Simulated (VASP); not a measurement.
The system is Nb2SiO2.

```
Nb Si O
1.0
     6.59930    0.00000    0.00000
     0.00000    6.59930    0.00000
     0.00000    0.00000    3.14380
Nb Si O
4 2 4
Direct
  0.67255 0.17255 0.50000
  0.32745 0.82745 0.50000
  0.17255 0.32745 0.50000
  0.82745 0.67255 0.50000
  0.00000 0.00000 0.00000
  0.50000 0.50000 0.00000
  0.12845 0.62845 0.00000
  0.87155 0.37155 0.00000
  0.62845 0.87155 0.00000
  0.37155 0.12845 0.00000
```

The cell was built by a generator and needn't be a form met in nature.

| Property | Result |
| --- | --- |
| Program | VASP 6.6.1 |
| Task | relaxation of cell and atoms |
| Functional | PBE |
| Potentials or basis | VASP PAW PBE potentials, release 64 (Nb_sv, Si, O) |
| Cutoff | 520 eV |
| k mesh | 2 × 2 × 4 |
| Occupations | gaussian, width 0.15 eV |
| Spin | no spin polarisation |

At the start: pressure -22.4 GPa; volume 13.69 Å³/atom.

Task: Where does the relaxation end?

Result: Over 8 steps the energy falls by 324.0 meV/atom and the volume is 11.70 Å³/atom (-14.5 %); space group P4/mbm (No. 127, to 0.05 Å).

Step by step:
```csv
step,energy change (eV),largest force (eV/Å),pressure (GPa),volume (Å³)
1,0.0000,0.3067,-22.39,136.91
2,-1.5059,1.0318,38.88,101.90
3,-2.7047,0.8704,6.42,113.58
4,-2.9681,0.3575,6.21,114.33
5,-3.1565,0.5787,5.35,114.14
6,-3.1966,0.1155,-5.03,119.67
7,-3.2288,0.2996,-0.96,117.43
8,-3.2397,0.0218,-0.21,117.01
```

Final structure:
```xyz
10
Lattice="6.5494 0.0000 0.0000 0.0000 6.5494 0.0000 0.0000 0.0000 2.7279" Properties=species:S:1:pos:R:3 pbc="T T T"
Nb    4.4013    1.1267    1.3640
Nb    2.1480    5.4227    1.3640
Nb    1.1267    2.1480    1.3640
Nb    5.4227    4.4013    1.3640
Si    0.0000    0.0000    2.7279
Si    3.2747    3.2747    2.7279
O     0.7947    4.0694    0.0000
O     5.7546    2.4800    2.7279
O     4.0694    5.7546    0.0000
O     2.4800    0.7947    0.0000
```

Caveat: the k mesh is coarse (spacing up to 0.50 Å⁻¹), so the values aren't converged; the relaxation stopped at a loose force limit of 0.08 eV/Å, so its end isn't a converged minimum.

Time and hardware: the PBE cell relaxation behind this (10 atoms in its input) took 5.6 min on one MPI rank of Intel Xeon Platinum 8488C (Sapphire Rapids). Launch command: `mpirun -np 1 vasp_std > vasp.out`. The host was shared, so the time is rough.
